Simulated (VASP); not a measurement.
# YPt3 (Pm-3m) in VASP: a series of runs

The runs below take YPt3 through single point, relaxation of cell and atoms, with PBEsol.

Program: VASP 6.6.1. These are calculated values, not measurements. Logs are shortened: lines on timing, memory, paths and dates and some standing lists are left out, and cuts for length are marked.

## 1. The cell of the first run

It takes space group Pm-3m (No. 221, cubic). Conventional cell: a = 4.062 Å, b = 4.062 Å, c = 4.062 Å, α = 90.00°, β = 90.00°, γ = 90.00°. Y (site symmetry m-3m) has 12 Pt at 2.87 Å within 3.8 Å. Pt (site symmetry 4/mmm) has 4 Y at 2.87 Å and 8 Pt at 2.87 Å within 3.8 Å.

## 2. Single point, PBEsol

Contents of INCAR:

```
PREC     = Accurate       # precision mode
ENCUT    = 520            # plane-wave cutoff, eV
EDIFF    = 1E-6           # SCF threshold, eV
ISMEAR   = 0              # smearing method
SIGMA    = 0.1            # smearing width, eV
LREAL    = False          # projectors in reciprocal space
LASPH    = True           # aspherical terms in the spheres
NELM     = 80             # most SCF steps
ALGO     = Normal         # electronic algorithm
ISIF     = 2              # what is computed and relaxed
LWAVE    = False          # write WAVECAR
LCHARG   = False          # write CHGCAR
GGA      = PS             # functional
NBANDS   = 28             # bands
```

Contents of KPOINTS:

```
regular mesh
0
Gamma
  10 10 10
```

Contents of POSCAR:

```
YPt3
1.0
    4.0618730026      0.0000000000      0.0000000000
    0.0000000000      4.0618730026      0.0000000000
    0.0000000000      0.0000000000      4.0618730026
Y Pt
1 3
Direct
    0.0000000000      0.0000000000      0.0000000000
    0.0000000000      0.5000000000      0.5000000000
    0.5000000000      0.5000000000      0.0000000000
    0.5000000000      0.0000000000      0.5000000000
```

Potentials or basis: VASP PAW PBE potentials, release 64 (Y_sv, Pt).

The run is started by

```bash
> cat potpaw_PBE.64/Y_sv/POTCAR potpaw_PBE.64/Pt/POTCAR > POTCAR
> mpirun -np 1 vasp_std > vasp.out
```

OUTCAR:

```text
PREC = Accurate
   ENCUT = 520
   EDIFF = 1E-6
   ISMEAR = 0
   LREAL = False
   LASPH = True
   NELM = 80
   ISIF = 2
   GGA = PS

 ion  position               nearest neighbor table
   1  0.000  0.000  0.000-   2 2.87   3 2.87   4 2.87   2 2.87   4 2.87   2 2.87   3 2.87   2 2.87
                             3 2.87   4 2.87   4 2.87   3 2.87
   2  0.000  0.500  0.500-   1 2.87   3 2.87   4 2.87   1 2.87   3 2.87   1 2.87   4 2.87   1 2.87
                             3 2.87   4 2.87   3 2.87   4 2.87
   3  0.500  0.500  0.000-   1 2.87   2 2.87   4 2.87   2 2.87   4 2.87   1 2.87   4 2.87   4 2.87
                             1 2.87   2 2.87   2 2.87   1 2.87
   4  0.500  0.000  0.500-   1 2.87   2 2.87   3 2.87   1 2.87   3 2.87   2 2.87   3 2.87   3 2.87
                             1 2.87   2 2.87   1 2.87   2 2.87

  LATTYP: Found a simple cubic cell.
 ALAT       =     4.0618730026

  Lattice vectors:

 A1 = (   4.0618730026,   0.0000000000,   0.0000000000)
 A2 = (   0.0000000000,   4.0618730026,   0.0000000000)
 A3 = (   0.0000000000,   0.0000000000,   4.0618730026)

Analysis of symmetry for initial positions (statically):
=====================================================================
 Subroutine PRICEL returns:
 Original cell was already a primitive cell.

 Routine SETGRP: Setting up the symmetry group for a
 simple cubic supercell.

 Subroutine GETGRP returns: Found 48 space group operations
 (whereof 48 operations were pure point group operations)
 out of a pool of 48 trial point group operations.

The static configuration has the point symmetry O_h .

Analysis of symmetry for dynamics (positions and initial velocities):
=====================================================================
 Subroutine PRICEL returns:
 Original cell was already a primitive cell.

 Routine SETGRP: Setting up the symmetry group for a
 simple cubic supercell.

 Subroutine GETGRP returns: Found 48 space group operations
 (whereof 48 operations were pure point group operations)
 out of a pool of 48 trial point group operations.

The dynamic configuration has the point symmetry O_h .

 Subroutine INISYM returns: Found 48 space group operations
 (whereof 48 operations are pure point group operations),
 and found     1 'primitive' translations

----------------------------------------------------------------------------------------

                                     Primitive cell

  volume of cell :      67.0161

  direct lattice vectors                    reciprocal lattice vectors
     4.061873003  0.000000000  0.000000000     0.246191843  0.000000000  0.000000000
     0.000000000  4.061873003  0.000000000     0.000000000  0.246191843  0.000000000
     0.000000000  0.000000000  4.061873003     0.000000000  0.000000000  0.246191843

  length of vectors
     4.061873003  4.061873003  4.061873003     0.246191843  0.246191843  0.246191843

  position of ions in fractional coordinates (direct lattice)
     0.000000000  0.000000000  0.000000000
     0.000000000  0.500000000  0.500000000
     0.500000000  0.500000000  0.000000000
     0.500000000  0.000000000  0.500000000

  ion indices of the primitive-cell ions
   primitive index   ion index
                 1           1
                 2           2
                 3           3
                 4           4

----------------------------------------------------------------------------------------

 KPOINTS: regular mesh

Automatic generation of k-mesh.
 Grid dimensions read from file:
 generate k-points for:   10   10   10

 Generating k-lattice:

  Cartesian coordinates                     Fractional coordinates (reciprocal lattice)
     0.024619184  0.000000000  0.000000000     0.100000000  0.000000000  0.000000000
     0.000000000  0.024619184  0.000000000     0.000000000  0.100000000  0.000000000
     0.000000000  0.000000000  0.024619184     0.000000000  0.000000000  0.100000000

  Length of vectors
     0.024619184  0.024619184  0.024619184

  Shift w.r.t. Gamma in fractional coordinates (k-lattice)
     0.000000000  0.000000000  0.000000000

 Subroutine IBZKPT returns following result:
 ===========================================

 Found     56 irreducible k-points:

 Following reciprocal coordinates:
            Coordinates               Weight
  0.000000  0.000000  0.000000      1.000000
  0.100000  0.000000  0.000000      6.000000
  0.200000  0.000000  0.000000      6.000000
  0.300000  0.000000  0.000000      6.000000
  0.400000  0.000000  0.000000      6.000000
  0.500000  0.000000  0.000000      3.000000
[... 16 lines left out ...]
  0.200000  0.100000  0.100000     24.000000
  0.300000  0.100000  0.100000     24.000000
 [... further k-points ...]
   k-points           NKPTS =     56   k-points in BZ     NKDIM =     56   number of bands    NBANDS=     28
   number of dos      NEDOS =    301   number of ions     NIONS =      4
   total plane-waves  NPLWV =  27000
   dimension x,y,z NGX =    30 NGY =   30 NGZ =   30
   dimension x,y,z NGXF=    60 NGYF=   60 NGZF=   60
   ions per type =               1   3
   NGX,Y,Z   is equivalent  to a cutoff of  12.28, 12.28, 12.28 a.u.
   NGXF,Y,Z  is equivalent  to a cutoff of  24.56, 24.56, 24.56 a.u.
 SYSTEM =  unknown system
   PREC   = accura    normal or accurate (medium, high low for compatibility)
   ISTART =      0    job   : 0-new  1-cont  2-samecut
   ICHARG =      2    charge: 1-file 2-atom 10-const
   ISPIN  =      1    spin polarized calculation?
   LNONCOLLINEAR =      F non collinear calculations
   LSORBIT =      F    spin-orbit coupling
   LASPH  =      T    aspherical Exc in radial PAW
   ENCUT  =  520.0 eV  38.22 Ry    6.18 a.u.   7.55  7.55  7.55*2*pi/ulx,y,z
   NELM   =     80;   NELMIN=  2; NELMDL= -5     # of ELM steps
   EDIFF  = 0.1E-05   stopping-criterion for ELM
   LREAL  =      F    real-space projection
   EDIFFG = 0.1E-04   stopping-criterion for IOM
   NSW    =      0    number of steps for IOM
   IBRION =     -1    ionic relax: 0-MD 1-quasi-New 2-CG
   NFREE  =      0    steps in history (QN), initial steepest desc. (CG)
   ISIF   =      2    stress and relaxation
   ISYM   =      2    0-nonsym 1-usesym 2-fastsym
   POTIM  = 0.5000    time-step for ionic-motion
   TEBEG  =    0.0;   TEEND  =   0.0 temperature during run
   PSTRESS=    0.0 pullay stress
   NELECT =      41.0000    total number of electrons
   NUPDOWN=      -1.0000    fix difference up-down
   EMIN   =  10.00;   EMAX   =-10.00  energy-range for DOS
   EFERMI =   0.00;   METHOD = LEGACY
   ISMEAR =     0;   SIGMA  =   0.10  broadening in eV -4-tet -1-fermi 0-gaus
   EFERMI_NEDOS =   21; number of points for ismear=-14 and -15
   IALGO  =     38    algorithm
   IMIX   =      4    mixing-type and parameters
     AMIX     =   0.40;   BMIX     =  1.00
     AMIX_MAG =   1.60;   BMIX_MAG =  1.00
  volume/ion in A,a.u.               =      16.75       113.06
  Fermi-wavevector in a.u.,A,eV,Ry     =   1.389771  2.626286 26.279139  1.931462
  Thomas-Fermi vector in A             =   2.513769
   LORBIT       =      0    0 simple, 1 ext, 2 COOP (PROOUT), +10 PAW based schemes
   GGA     = PS    functional components
   LHFCALC =     F    Hartree Fock is set to
   AEXX    =    0.0000 exact exchange contribution
   IVDW    =     0    specifies the selected vdW correction
   LEPSILON=     F    determine dielectric tensor
   LRPA    =     F    only Hartree local field effects (RPA)
 non-spin polarized calculation
 Gauss-broadening in eV      SIGMA  =   0.10
  energy-cutoff  :      520.00
  volume of cell :       67.02
 maximum number of plane-waves:      1856
   NGX = 15   NGY = 15   NGZ = 15

 number of electron      40.9999988 magnetization

 Free energy of the ion-electron system (eV)
  ---------------------------------------------------
  ext. energy  EPLUGINS =         0.00000000
  ---------------------------------------------------
  free energy    TOTEN  =       -31.69650618 eV

  energy without entropy =      -31.68150736  energy(sigma->0) =      -31.68900677

 E-fermi :   8.6410     XC(G=0): -12.8800

 val. band max:        8.6352423889   @ k =   0.5000   0.5000   0.5000
 cond. band min:       8.6494645535   @ k =   0.5000   0.1000   0.1000
 fundamental gap:      0.0142221645
 Fermi energy:         8.6409976710

 k-point     1 :       0.0000    0.0000    0.0000
  band No.  band energies     occupation
      1     -32.4818      2.00000
      2     -12.6188      2.00000
      3     -12.6188      2.00000
      4     -12.6188      2.00000
      5       0.1847      2.00000
      6       2.8324      2.00000
[... 20 lines left out ...]
     27      15.4719      0.00000
     28      15.4719      0.00000

 k-point     2 :       0.1000    0.0000    0.0000
  band No.  band energies     occupation
      1     -32.4808      2.00000
      2     -12.6387      2.00000
      3     -12.6214      2.00000
      4     -12.6214      2.00000
      5       0.3199      2.00000
      6       2.9062      2.00000
[... 20 lines left out ...]
     27      15.3758      0.00000
     28      15.4354      0.00000

 k-point     3 :       0.2000    0.0000    0.0000
  band No.  band energies     occupation
      1     -32.4782      2.00000
      2     -12.6902      2.00000
      3     -12.6282      2.00000
      4     -12.6282      2.00000
      5       0.7118      2.00000
      6       3.0937      2.00000
[... 20 lines left out ...]
     27      15.5247      0.00000
     28      15.5247      0.00000

 k-point     4 :       0.3000    0.0000    0.0000
  band No.  band energies     occupation
      1     -32.4751      2.00000
      2     -12.7527      2.00000
      3     -12.6366      2.00000
      4     -12.6366      2.00000
      5       1.3152      2.00000
      6       3.3088      2.00000
[... 578 lines left out ...]
     27      15.0943      0.00000
     28      15.8561      0.00000

 k-point    23 :       0.2000    0.1000    0.1000
  band No.  band energies     occupation
      1     -32.4767      2.00000
      2     -12.6957      2.00000
      3     -12.6478      2.00000
      4     -12.6400      2.00000
      5       0.9489      2.00000
      6       3.2523      2.00000
[... 20 lines left out ...]
     27      15.6033      0.00000
     28      16.0675      0.00000

 k-point    24 :       0.3000    0.1000    0.1000
  band No.  band energies     occupation
      1     -32.4738      2.00000
      2     -12.7501      2.00000
      3     -12.6567      2.00000
      4     -12.6458      2.00000
      5       1.5193      2.00000
      6       3.4616      2.00000
[... 20 lines left out ...]
     27      15.6863      0.00000
     28      16.3950      0.00000

 [... further k-points ...]
[... 5 lines left out ...]
  --------------------------------------------------------------------------------------
  -------------------------------------------------------------------------------------
  Total       -0.1178940     -0.1178940     -0.1178940     -0.0000000      0.0000000     -0.0000000
  in kB       -2.8185335     -2.8185335     -2.8185335     -0.0000000      0.0000000     -0.0000000
  external PRESSURE =      -2.8185335 kB  Pullay stress =       0.0000000 kB

 VOLUME and BASIS-vectors are now :
 -----------------------------------------------------------------------------
  energy-cutoff  :      520.00
  volume of cell :       67.02
      direct lattice vectors                 reciprocal lattice vectors
     4.061873003  0.000000000  0.000000000     0.246191843  0.000000000  0.000000000
     0.000000000  4.061873003  0.000000000     0.000000000  0.246191843  0.000000000
     0.000000000  0.000000000  4.061873003     0.000000000  0.000000000  0.246191843

 POSITION                                       TOTAL-FORCE (eV/Angst)
 -----------------------------------------------------------------------------------
      0.00000      0.00000      0.00000         0.000000      0.000000      0.000000
      0.00000      2.03094      2.03094         0.000000      0.000000      0.000000
      2.03094      2.03094      0.00000         0.000000      0.000000      0.000000
      2.03094      0.00000      2.03094         0.000000      0.000000      0.000000
 -----------------------------------------------------------------------------------
    total drift:                                0.000000      0.000000     -0.000000

  FREE ENERGIE OF THE ION-ELECTRON SYSTEM (eV)
  ---------------------------------------------------
  free  energy   TOTEN  =       -31.6965061763 eV

  energy  without entropy=      -31.6815073584  energy(sigma->0) =      -31.68900677
```

It took 82 s on 1 thread of Oxide Virtual Turin-like, shared host; peak memory 0.21 GiB.

What came out:

| Property | Result |
| --- | --- |
| Free energy | -31.6965 eV |
| Pressure | -0.3 GPa |
| Band gap on the k mesh | zero (an odd number of electrons rules out a gap without spin polarisation) |

Caveat: the PAW data sets were made with another functional, which shifts forces and pressure a little; spin-orbit coupling is left out, which moves the levels of the heavy elements.

[end of part 1 of 2]
